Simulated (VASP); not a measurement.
Consider the following.

```
CELL_PARAMETERS angstrom
      0.00000     2.16711     2.16711
      2.16711     0.00000     2.16711
      2.16711     2.16711     0.00000
ATOMIC_POSITIONS crystal
  Ti 0.00000 0.00000 0.00000
  C  0.50000 0.50000 0.50000
```

Level of theory: PBE GGA, VASP's PBE PAW potentials (set 64) (plane waves; VASP). Run with 600 eV cut-off, 14×14×14 Γ-centred mesh, first-order Methfessel-Paxton smearing of 0.10 eV, potentials Ti_sv C.

Stress in GPa, positive for a compressed cell; the cube axes lie along x, y and z, and the ions stay on their sites.

```tsv
strain	σxx	σyy	σzz
none	-0.12	-0.12	-0.12
εzz = -1.0 %	1.12	1.12	5.21
εxx = +0.5 %, εyy = +0.5 %, εzz = +0.5 %	-3.74	-3.74	-3.74
```

Question: Fit C11 and C12 to these rows, and predict the stress for εxx = +1.5 %, εyy = +1.5 %, εzz = +1.5 %.

Answer: Least squares on Δσ_i = −C11 ε_i − C12 (ε_j + ε_k) over all components shown gives C11 = 520 GPa and C12 = 111 GPa, and so σxx, σyy, σzz = -11.24, -11.24, -11.24 GPa. The run gave -10.30, -10.30, -10.30 GPa; the difference holds the non-linear terms and numerical noise.

Left out are shears, moved atoms, failed runs and, from the fit, strains over 2.5 %.

The compound is TiC in the rock salt structure.
